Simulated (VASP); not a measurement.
A convergence study with VASP on InN (space group no. 216 when undisturbed): a few settings are varied, all else stays as given below, so the limit is that of these other settings. One atom is moved off its site, so that forces are finite.

```
CELL_PARAMETERS angstrom
      0.00000     2.47755     2.47755
      2.47755     0.00000     2.47755
      2.47755     2.47755     0.00000
ATOMIC_POSITIONS crystal
  In 0.00583 0.00583 0.00583
  N  0.25000 0.25000 0.25000
```

The numbers are results of LDA (Ceperley-Alder, Perdew-Zunger), VASP's LDA PAW potentials (set 64) (plane waves; VASP), not measurements. The last row used: 400 eV cut-off, 9×9×9 Γ-centred mesh, Fermi-Dirac smearing of 0.020 eV, potentials In_d N.

| setting | E (eV/atom) | pressure (GPa) | largest force (eV/Å) | irreducible k-points |
|---|---|---|---|---|
| EDIFF = 1E-01 | -6.1837 | 9.10 | 0.547 | 85 |
| EDIFF = 1E-02 | -6.1670 | -0.68 | 0.555 | 85 |
| EDIFF = 1E-03 | -6.1671 | ___ | ___ | 85 |
| EDIFF = 1E-04 | -6.1671 | ___ | 0.551 | 85 |
| EDIFF = 1E-05 | -6.1671 | -3.02 | 0.551 | 85 |
| EDIFF = 1E-06 | -6.1671 | -3.04 | 0.551 | 85 |
| EDIFF = 1E-07 | -6.1671 | -3.03 | 0.551 | 85 |
| EDIFF = 1E-08 | -6.1671 | -3.04 | 0.551 | 85 |
| EDIFF = 1E-10 | -6.1671 | -3.03 | 0.551 | 85 |
| EDIFF = 1E-12 | -6.1671 | -3.03 | 0.551 | 85 |

Q: Some entries are withheld; supply them.

A: 
- EDIFF = 1E-03, pressure (GPa): -2.96
- EDIFF = 1E-03, largest force (eV/Å): 0.552
- EDIFF = 1E-04, pressure (GPa): -2.92

Left out are rungs that failed or repeat a setting and relaxations that didn't move; long series are thinned to 24 rows.

The structure is a typed InN crystal (space group no. 216). The cell was not relaxed at this level, it is distorted from the ideal structure.
